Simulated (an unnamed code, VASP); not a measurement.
# Cross-check of ZrO2 between VASP and the unnamed code

One calculation is typed for both programs; each brings its own data sets. How far apart do they land? The structure shown is the end of the unnamed-code relaxation below.

Program: the unnamed code. Level of theory: plane waves, with VASP 6.6.1 beside it; PBEsol. Results are calculated unless marked as measured.

## Step 1: The structure

The structure is tetragonal, space group I4/mmm (No. 139). The conventional cell has a = 3.474 Å, b = 3.474 Å, c = 5.129 Å, α = 90.00°, β = 90.00°, γ = 90.00°. Nearest to Zr lie 8 O at 2.16 Å. Nearest to O lie 4 Zr at 2.16 Å. Farther neighbours and most contacts between anions are not listed.

## Step 2: unnamed code: relaxation, PBEsol

The unnamed code runs on its PAW soft_1 files.

This run makes the geometry at which the two programs are then compared.

input.yaml reads:

```yaml
crystal:
  lattice:
    - [3.47350792, 0.0, 0.0]
    - [0.0, 3.47350792, 0.0]
    - [0.0, 0.0, 5.155363744]
  atoms:
    - { symbol: Zr, position: [0.0, 0.0, 0.0] }
    - { symbol: Zr, position: [0.5, 0.5, 0.5] }
    - { symbol: O, position: [0.5, 0.0, 0.25] }
    - { symbol: O, position: [0.5, 0.0, 0.75] }
    - { symbol: O, position: [0.0, 0.5, 0.75] }
    - { symbol: O, position: [0.0, 0.5, 0.25] }
kpoints:
  mp_grid: { grid: [8, 8, 6] }
scf:
  occupations: { method: fermi_dirac, width: 0.02 }
hamiltonian:
  xc: pbesol
  pseudopotentials: { kind: paw, paw: { folder: soft_1 }, xc_functional: pbe }
basis:
  ecutwfc: 600
output:
  forces: true
  stress: true
relax:
  f_tol: 0.005
  max_steps: 70
  cell: { stress_tol: 0.02, p_target: 0, fix: [a, b, alpha, beta, gamma] }
```

On the command line:

```
$ dft run input.yaml --threads 4 --pin off --max-ram 10240MiB --backend cpu --events-out ev --progress --plain --runs-dir out
```

Numbers of over 12 decimals in the logs are rounded to 6 here.

Log:

```text
Engine: dft, aarch64-unknown-linux-gnu
Pseudopotentials: kind: paw
Pseudopotential: Zr, paw, valence charge 12, recommended cutoff 420 eV (normal), soft_1/Zr.paw
Pseudopotential: O, paw, valence charge 6, recommended cutoff 420 eV (normal), soft_1/O.paw
Functional definition: PBEsol
  exchange = pbesol_x
  correlation = pbesol_c
Crystal: 6 atoms, lattice volume = 62.201 Å³
Basis set: ecut = 600 eV, 2053 PW (Γ), exchange–correlation on 60×60×90 points (8 copies of the dense FFT grid, shifted against one another)
Bands: 30, of which v1, the nominal top of the filled ones, is band 24 counted from 1 (23 counted from 0)
Symmetry: 32 space group operations
Space group: I4/mmm (ITA 139), of the structure as read, at distance tolerance 4.0e-5 Å
k-points: 60 of 384
Non-local potential: Zr, projectors of the file, l = 0: 3, l = 1: 2, l = 2: 2, l = 3: 1
Non-local potential: O, projectors of the file, l = 0: 2, l = 1: 2, l = 2: 1
PAW form: soft (Blöchl's): semilocal exchange-correlation on the pseudo side does not see the compensation charge
PAW frozen core: Zr, regenerated for the run's functional, and the local potential with it (the file was generated under x = pbe(κ = 0.804, μ = 0.219515), c = pbe(β = 0.066725))
PAW frozen core: O, regenerated for the run's functional, and the local potential with it (the file was generated under x = pbe(κ = 0.804, μ = 0.219515), c = pbe(β = 0.066725))
PAW one-centre angular grid: Zr, 590 points (default); XC on 64 Gauss nodes
PAW one-centre angular grid: O, 110 points (default); XC on 64 Gauss nodes
Initial density: superposition of atomic densities (chi_scale 0.1, normalization cell, long waves kept (reshape's long-wave potential 0.00 eV rms))
Initial wavefunctions: pseudopotential atomic-orbital guess
Functional: x = pbesol(κ = 0.804, μ = 0.123457), c = pbesol(β = 0.046)
SCF iter   1: F=—  HF=-10511.305574 eV  |F-HF|=—  |Δ(HF+E_count)|=         —  Δρ=5.75e-2  dr2=1.93e0  ethr=3.10e-3  ⟨swp⟩=6.0  Hψ=7443  notcnv=0
preconditioner: auto → Resta (q_TF=auto, 2.613 Å⁻¹)  ε∞=4.3  [insulator: Δε(μ)=3.292 eV  Ē_g=17.091 eV  σ=0.020 eV  W_gap=1.00  n_scr=20 (ndim 8)  ℏωp=31.2 eV  f_vac=0.000  D(μ)=0.00/eV (n_scr^D=0)  ε∞_Penn≈4.3]
SCF iter   2: F=—  HF=-10511.140104 eV  |F-HF|=—  |Δ(HF+E_count)|=   1.65e-1  Δρ=3.36e-2  dr2=5.23e-1  ethr=3.10e-3  ⟨swp⟩=2.8  Hψ=3310  notcnv=0  defer=90
SCF iter   3: F=—  HF=-10511.109952 eV  |F-HF|=—  |Δ(HF+E_count)|=   3.02e-2  Δρ=1.36e-2  dr2=1.42e-1  ethr=1.09e-3  ⟨swp⟩=2.1  Hψ=2701  notcnv=0  defer=117
SCF iter   4: F=—  HF=-10511.089902 eV  |F-HF|=—  |Δ(HF+E_count)|=   2.01e-2  Δρ=3.21e-3  dr2=5.21e-3  ethr=2.97e-4  ⟨swp⟩=2.0  Hψ=2885  notcnv=0  defer=117
SCF iter   5: F=—  HF=-10511.093554 eV  |F-HF|=—  |Δ(HF+E_count)|=   3.65e-3  Δρ=4.68e-4  dr2=1.12e-4  ethr=1.09e-5  ⟨swp⟩=2.0  Hψ=2638  notcnv=0  defer=117
SCF iter   6: F=—  HF=-10511.093720 eV  |F-HF|=—  |Δ(HF+E_count)|=   1.66e-4  Δρ=9.42e-5  dr2=3.40e-6  ethr=2.32e-7  ⟨swp⟩=2.1  Hψ=3112  notcnv=0  defer=117
SCF iter   7: F=—  HF=-10511.093712 eV  |F-HF|=—  |Δ(HF+E_count)|=   7.28e-6  Δρ=1.01e-5  dr2=2.84e-8  ethr=2.08e-10  ⟨swp⟩=3.8  Hψ=8016  notcnv=0
SCF iter   8: F=-10511.093712 eV  HF=-10511.093712 eV  |F-HF|=1.02e-9  |Δ(HF+E_count)|=   1.06e-7  Δρ=1.02e-6  dr2=2.89e-10  ethr=5.91e-11  ⟨swp⟩=2.6  Hψ=6369  notcnv=0
SCF 1 converged in 8 iterations: F = -10511.093712 eV  dr2 = 2.89e-10
  greatest PAW one-centre occupation: 0.996 electrons in one spin orbital (limit 2), on the Zr atom at site 1 (counted from 0), in its partial waves of l = 0
relax step   1: F+E_penalty+E_count = -10511.09371241 eV  Δ(F+E_penalty+E_count) = +0.000e0 eV  max|allowed force component| = 1.185e-17 eV/Å  Δτ_max = 0.0000 Å  P = +12.086 GPa  Ω = 62.201 Å³  fix = [a, b, alpha, beta, gamma]  reactions: a +19.677, b +19.677 GPa  (8 SCF iters, dr2 threshold 1.00e-7 eV, accepted)
[...]
relax step   2: F+E_penalty+E_count = -10511.09584231 eV  Δ(F+E_penalty+E_count) = -2.130e-3 eV  max|allowed force component| = 5.493e-18 eV/Å  Δτ_max = 0.0000 Å  P = +14.547 GPa  Ω = 61.701 Å³  energy of the carried Pulay correction = +5.169e-5 eV  fix = [a, b, alpha, beta, gamma]  reactions: a +20.925, b +20.925 GPa  (5 SCF iters, dr2 threshold 6.00e-7 eV, accepted)
[...]
relax step   3: F+E_penalty+E_count = -10511.09683335 eV  Δ(F+E_penalty+E_count) = -9.910e-4 eV  max|allowed force component| = 9.252e-18 eV/Å  Δτ_max = 0.0000 Å  P = +13.633 GPa  Ω = 61.884 Å³  energy of the carried Pulay correction = +3.270e-5 eV  fix = [a, b, alpha, beta, gamma]  reactions: a +20.459, b +20.459 GPa  (4 SCF iters, dr2 threshold 6.00e-7 eV, accepted)
[...]
relax step   4: F+E_penalty+E_count = -10511.09680123 eV  Δ(F+E_penalty+E_count) = +3.212e-5 eV  max|allowed force component| = 1.446e-18 eV/Å  Δτ_max = 0.0000 Å  P = +13.632 GPa  Ω = 61.884 Å³  fix = [a, b, alpha, beta, gamma]  reactions: a +20.459, b +20.459 GPa  stress off target by 1.99e-2 GPa on what of the cell is left free  SCF on the basis re-selected at this cell (its energy is not comparable with the rows above)  (6 SCF iters)
basis re-selected at this cell: Δ(F+E_penalty+E_count) = +3.212e-5 eV, ΔP = -0.000 GPa vs the last step (what re-selecting the basis moved, of the pressure what is left beyond the Pulay correction that the steps carried, after the strain that the cell walked since its last selection, with what the two solves' SCF thresholds leave and, on support functions, any second-order correction that the steps lacked; it is no m [...]
SCF converged after 6 iterations
Free energy (F): -10511.096801 eV
Harris-Foulkes:  -10511.096801 eV  (|F-HF|=0.00e0)
Internal energy: -10511.096801 eV  (E = F + TS)
E sigma→0 (E₀):  -10511.096801 eV
Fermi energy:    14.714842 eV
--- Per-component energies (eV) ---
  E_band       = -78.858365
  E_kinetic    = 1319.516776
  E_local      = -2121.785334  (includes V_loc(G=0)·N_el)
  E_nonlocal   = 358.353227
  E_hartree    = 732.942035
  E_xc         = -597.044574
  E_vxc        = -736.893824  (∫ρ·V_xc dr)
  E_paw        = -6447.398316  (= ΣΔE_a)
  E_vpaw       = -363.934074  (= ΣTr[D̂ρ^β])
  E_aug_tail   = 0.000788  (compensation charges beyond the density's cutoff)
  E_ewald      = -3756.153997
  E_core_change = 0.472594  (= ΣΔE_core)
  E_smearing   = -0.000000  (= −TS)
  E_closure    = -0.000000  (closes the sum)
  Σ components = -10511.096801   (vs F -10511.096801, Δ=0.00e0)
--- Forces (eV/Å), atoms counted from 1 ---
  atom   1  Zr     0.00000000     0.00000000     0.00000000
  atom   2  Zr    -0.00000000     0.00000000     0.00000000
  atom   3  O     -0.00000000     0.00000000     0.00000000
  atom   4  O      0.00000000    -0.00000000     0.00000000
  atom   5  O     -0.00000000     0.00000000     0.00000000
  atom   6  O      0.00000000    -0.00000000     0.00000000
  max |Σ_I F_I| component: 6.94e-18 eV/Å
--- Stress (GPa, compression-positive) ---
       20.458503       0.000000       0.000000
        0.000000      20.458503       0.000000
        0.000000       0.000000      -0.019904
  P = ⅓ Tr σ = 13.6324 GPa (136.324 kbar)
--- Relaxed structure (3 steps of the walk, 3 accepted, 1 SCFs on fresh bases) ---
  F+E_penalty+E_count = -10511.09680123 eV   max|allowed force component| = 1.446e-18 eV/Å   (the final SCF, on the basis selected at the relaxed cell)
  cell:  # Å, volume = 61.8843 Å³
    - [3.47350792, 0, 0.0]
    - [0, 3.47350792, 0.0]
    - [0.0, 0.0, 5.129133]
  atoms:
    - { symbol: Zr, position: [0, 0, 0] }
    - { symbol: Zr, position: [0.5, 0.5, 0.5] }
    - { symbol: O, position: [0.5, 0, 0.25] }
    - { symbol: O, position: [0.5, 0, 0.75] }
    - { symbol: O, position: [0, 0.5, 0.75] }
    - { symbol: O, position: [0, 0.5, 0.25] }
```

Together with a second run for the bands (not shown), it took 12 s on 4 threads of Arm Neoverse V2, shared host.

In the SCF lines HF is the Harris–Foulkes energy and dr2 the Hartree energy of the density residual, in eV; the loop may stop once dr2 is under the threshold and the program's other checks hold. Hψ counts applications of the Hamiltonian.

## Step 3: VASP: single point, PBEsol, pair 1

The same cell, functional, mesh and smearing now go to VASP, with its own data sets.

Lines of VASP's logs that name or quote its potential files are left out.

INCAR reads:

```
SYSTEM = ZrO2
PREC = Accurate
ENCUT = 600
EDIFF = 1E-06
NELM = 120
ISMEAR = -1
SIGMA = 0.02
LREAL = .FALSE.
ALGO = Normal
GGA = PS
NBANDS = 30
LASPH = .TRUE.
LORBIT = 11
LWAVE = .FALSE.
LCHARG = .FALSE.
ISIF = 2
GGA_COMPAT = .FALSE.
EFERMI = MIDGAP
KPAR = 2
```

POSCAR reads:

```
ZrO2
1.0
    3.4735079200      0.0000000000      0.0000000000
    0.0000000000      3.4735079200      0.0000000000
    0.0000000000      0.0000000000      5.1291326225
Zr O
2 4
Direct
    0.0000000000      0.0000000000      0.0000000000
    0.5000000000      0.5000000000      0.5000000000
    0.5000000000      0.0000000000      0.2500000000
    0.5000000000      0.0000000000      0.7500000000
    0.0000000000      0.5000000000      0.7500000000
    0.0000000000      0.5000000000      0.2500000000
```

KPOINTS reads:

```
Automatic mesh
0
Gamma
8 8 6
0 0 0
```

Potentials, in the order of the species: Zr_sv and O (PBE family, release 64).

On the command line:

```
$ mpirun -np 2 vasp_std
```

Log:

```text
[banner, memory and clock lines left out]
running    2 mpi-ranks, on    1 nodes
 distrk:  each k-point on    1 cores,    2 groups
 distr:  one band on    1 cores,    1 groups

 POSCAR found type information on POSCAR ZrO
 POSCAR found :  2 types and       6 ions
|                                                                             |
|               ----> ADVICE to this user running VASP <----                  |
|                                                                             |
|     You enforced a specific xc type in the INCAR file but a different       |
|     [... a line on the potential file left out ...]
|     I HOPE YOU KNOW WHAT YOU ARE DOING!                                     |
|                                                                             |

 LDA part: xc-table for (Slater+PW92), standard interpolation
 POSCAR, INCAR and KPOINTS ok, starting setup
 FFT: planning ... GRIDC
 FFT: planning ... GRID_SOFT
 FFT: planning ... GRID
 WAVECAR not read
 entering main loop
       N       E                     dE             d eps       ncg     rms          rms(c)
DAV:   1     0.481524517354E+03    0.48152E+03   -0.30403E+04  3600   0.186E+03
DAV:   2    -0.384204050078E+02   -0.51994E+03   -0.50067E+03  4598   0.465E+02
DAV:   3    -0.695307654971E+02   -0.31110E+02   -0.30955E+02  5246   0.110E+02
DAV:   4    -0.710708807920E+02   -0.15401E+01   -0.15384E+01  5278   0.193E+01
DAV:   5    -0.711022979564E+02   -0.31417E-01   -0.31416E-01  4690   0.250E+00    0.395E+01
DAV:   6    -0.596511305202E+02    0.11451E+02   -0.57279E+01  4144   0.484E+01    0.175E+01
DAV:   7    -0.596620564017E+02   -0.10926E-01   -0.36478E+00  5266   0.110E+01    0.934E+00
DAV:   8    -0.596123767165E+02    0.49680E-01   -0.34256E-01  4330   0.442E+00    0.893E-01
DAV:   9    -0.596067447648E+02    0.56320E-02   -0.71711E-02  4410   0.146E+00    0.436E-01
DAV:  10    -0.596069751082E+02   -0.23034E-03   -0.16176E-02  4072   0.972E-01    0.254E-01
DAV:  11    -0.596068701079E+02    0.10500E-03   -0.30173E-03  4130   0.396E-01    0.158E-01
DAV:  12    -0.596068001941E+02    0.69914E-04   -0.36388E-04  4204   0.131E-01    0.180E-02
DAV:  13    -0.596068021421E+02   -0.19480E-05   -0.29426E-05  4986   0.364E-02    0.128E-02
DAV:  14    -0.596068023314E+02   -0.18928E-06   -0.58834E-07  2670   0.509E-03
   1 F= -.59606802E+02 E0= -.59606802E+02  d E =0.000000E+00
```

Hardware: 2 MPI ranks of Intel Xeon Platinum 8488C (Sapphire Rapids), shared host.

From OUTCAR (step 3):

```text
ion  position               nearest neighbor table
   1  0.000  0.000  0.000-   3 2.16   4 2.16   5 2.16   6 2.16   5 2.16   6 2.16   3 2.16   4 2.16
                             2 3.55   2 3.55   2 3.55   2 3.55   2 3.55   2 3.55   2 3.55   2 3.55
   2  0.500  0.500  0.500-   3 2.16   4 2.16   5 2.16   6 2.16   3 2.16   4 2.16   5 2.16   6 2.16
                             1 3.55   1 3.55   1 3.55   1 3.55   1 3.55   1 3.55   1 3.55   1 3.55
   3  0.500  0.000  0.250-   1 2.16   2 2.16   2 2.16   1 2.16
   4  0.500  0.000  0.750-   1 2.16   2 2.16   2 2.16   1 2.16
   5  0.000  0.500  0.750-   1 2.16   2 2.16   1 2.16   2 2.16
   6  0.000  0.500  0.250-   1 2.16   2 2.16   1 2.16   2 2.16

  LATTYP: Found a simple tetragonal cell.
 ALAT       =     3.4735079200
 C/A-ratio  =     1.4766434223

 Subroutine GETGRP returns: Found 16 space group operations
 (whereof 16 operations were pure point group operations)

The static configuration has the point symmetry D_4h.

 Found     60 irreducible k-points:

   k-points           NKPTS =     60   k-points in BZ     NKDIM =     60   number of bands    NBANDS=     30

   dimension x,y,z NGX =    28 NGY =   28 NGZ =   42
   dimension x,y,z NGXF=    56 NGYF=   56 NGZF=   84

   ENCUT  =  600.0 eV  44.10 Ry    6.64 a.u.   6.94  6.94 10.24*2*pi/ulx,y,z

   NELECT =      48.0000    total number of electrons

 k-points in reciprocal lattice and weights: Automatic mesh
   0.00000000  0.00000000  0.00000000       0.003
   0.12500000  0.00000000  0.00000000       0.010
   0.25000000  0.00000000  0.00000000       0.010
   0.37500000  0.00000000  0.00000000       0.010
   0.50000000  0.00000000  0.00000000       0.005
   0.12500000  0.12500000  0.00000000       0.010
   0.25000000  0.12500000  0.00000000       0.021
   0.37500000  0.12500000  0.00000000       0.021
   0.50000000  0.12500000  0.00000000       0.010
[...]
0.50000000  0.37500000  0.50000000       0.010
   0.50000000  0.50000000  0.50000000       0.003

 average (electrostatic) potential at core
       1 -74.5131       2 -74.5131       3 -65.8406       4 -65.8406       5 -65.8406
       6 -65.8406

 E-fermi :   9.5013

 k-point     1 :       0.0000    0.0000    0.0000
  band No.  band energies     occupation
    ...
     20       6.3659      2.00000
     21       6.8975      2.00000
     22       7.4682      2.00000
     23       7.4682      2.00000
     24       7.5204      2.00000
     25      10.9880      0.00000
     26      11.4960      0.00000
     27      11.6811      0.00000
     28      12.8733      0.00000
     29      13.7897      0.00000
    ...

 k-point     2 :       0.1250    0.0000    0.0000
  band No.  band energies     occupation
    ...
     20       6.4204      2.00000
     21       6.9393      2.00000
     22       7.0734      2.00000
     23       7.1160      2.00000
     24       7.4706      2.00000
     25      11.1732      0.00000
     26      11.7757      0.00000
     27      11.8527      0.00000
     28      12.8551      0.00000
     29      13.8679      0.00000
    ...

 k-point     3 :       0.2500    0.0000    0.0000
  band No.  band energies     occupation
    ...
     20       6.2397      2.00000
     21       6.3835      2.00000
     22       6.5744      2.00000
     23       7.0261      2.00000
     24       7.2099      2.00000
     25      11.5853      0.00000
     26      12.0596      0.00000
     27      12.2757      0.00000
     28      12.8229      0.00000
     29      14.1694      0.00000
    ...

  Total        8.0304628      8.0304628      0.1278590      0.0000000     -0.0000000      0.0000000
  in kB      207.9077310    207.9077310      3.3102540      0.0000000     -0.0000000      0.0000000
  external PRESSURE =     139.7085720 kB  Pullay stress =       0.0000000 kB

  energy-cutoff  :      600.00
  volume of cell :       61.88
      direct lattice vectors                 reciprocal lattice vectors
     3.473507920  0.000000000  0.000000000     0.287893399  0.000000000  0.000000000
     0.000000000  3.473507920  0.000000000     0.000000000  0.287893399  0.000000000
     0.000000000  0.000000000  5.129132623     0.000000000  0.000000000  0.194964738

 POSITION                                       TOTAL-FORCE (eV/Angst)
 -----------------------------------------------------------------------------------
      0.00000      0.00000      0.00000         0.000000      0.000000     -0.000000
      1.73675      1.73675      2.56457        -0.000000     -0.000000     -0.000000
      1.73675      0.00000      1.28228        -0.000000      0.000000      0.000000
      1.73675      0.00000      3.84685         0.000000     -0.000000     -0.000000
      0.00000      1.73675      3.84685        -0.000000      0.000000      0.000000
      0.00000      1.73675      1.28228         0.000000     -0.000000     -0.000000
 -----------------------------------------------------------------------------------
    total drift:                                0.000000      0.000000      0.000000

  FREE ENERGIE OF THE ION-ELECTRON SYSTEM (eV)
  ---------------------------------------------------
  free  energy   TOTEN  =       -59.6068023314 eV

  energy  without entropy=      -59.6068023314  energy(sigma->0) =      -59.60680233

 total charge
# of ion       s       p       d       tot
------------------------------------------
    1        2.183   6.070   1.407   9.660
    2        2.183   6.070   1.407   9.660
    3        1.559   3.557   0.000   5.116
    4        1.559   3.557   0.000   5.116
    5        1.559   3.557   0.000   5.116
    6        1.559   3.557   0.000   5.116
--------------------------------------------------
tot         10.603  26.368   2.813  39.784

[... 3 further parts left out ...]
```

The run ends at a pressure of 13.97 GPa.

## Step 4: Comparison

Known differences besides the potentials themselves: the unnamed code makes its cores anew for this functional, VASP keeps those of its PBE data sets; the unnamed code's pressure holds a Pulay correction, VASP's none. Total energies have different zeros and are not compared.

Compared:

| quantity | unnamed code | VASP | difference |
| --- | --- | --- | --- |
| pressure (GPa) | 13.63 | 13.97 | -0.34 |
| gap on the k mesh (eV) | 2.984 | 2.973 | +0.010 |

A gap on the mesh is an upper bound, since the band edges may lie between its points.

## Step 5: unnamed code: relaxation, PBEsol

This run makes the geometry at which the two programs are then compared. The cell compared in this pair holds 62.88 Å³, against 61.88 Å³ for the pair before.

The structure compared here is the end of the unnamed-code relaxation.

input.yaml, as its differences from that of step 2:

```diff
@@ -2,5 +2,5 @@
   lattice:
-    - [3.47350792, 0.0, 0.0]
-    - [0.0, 3.47350792, 0.0]
-    - [0.0, 0.0, 5.155363744]
+    - [3.50931728, 0.0, 0.0]
+    - [0.0, 3.50931728, 0.0]
+    - [0.0, 0.0, 5.124978496]
   atoms:
```

On the command line:

```
$ dft run input.yaml --threads 4 --pin off --max-ram 10240MiB --backend cpu --events-out ev --progress --plain --runs-dir out
```

Log:

```text
[...]
Crystal: 6 atoms, lattice volume = 63.116 Å³
Basis set: ecut = 600 eV, 2113 PW (Γ), exchange–correlation on 60×60×90 points (8 copies of the dense FFT grid, shifted against one another)
Bands: 30, of which v1, the nominal top of the filled ones, is band 24 counted from 1 (23 counted from 0)
Symmetry: 32 space group operations
[...]
k-points: 60 of 384
[...]
cell:  # Å, volume = 62.8840 Å³
    - [3.50931728, 0, 0.0]
    - [0, 3.50931728, 0.0]
    - [0.0, 0.0, 5.106168]
  atoms:
    - { symbol: Zr, position: [0, 0, 0] }
    - { symbol: Zr, position: [0.5, 0.5, 0.500000] }
    - { symbol: O, position: [0.5, 0, 0.250000] }
    - { symbol: O, position: [0.5, 0, 0.750000] }
    - { symbol: O, position: [0, 0.5, 0.750000] }
    - { symbol: O, position: [0, 0.5, 0.250000] }
[key lines of the parts left out:]
SCF converged after 6 iterations
Free energy (F): -10511.230810 eV
Fermi energy:    14.440758 eV
P = ⅓ Tr σ = 8.7822 GPa (87.822 kbar)
```

Together with a second run for the bands (not shown), it took 12 s on 4 threads of Arm Neoverse V2, shared host.

(Part 1 of 2 ends here.)

[Lines on the potential files, build, host, timing and source positions are cut from VASP's logs without a mark.]

[Logs are printed without paths, hosts, clocks, repeated set-up lines and the standing remarks that a program may print on its own settings, such as how far it seeks lower states.]

[Hosts, paths, dates, database ids (printed as entryN), source tags and the programs' standing remarks are cut or masked in the printed files.]

[VASP runs that did not converge can be left out without a line of their own.]
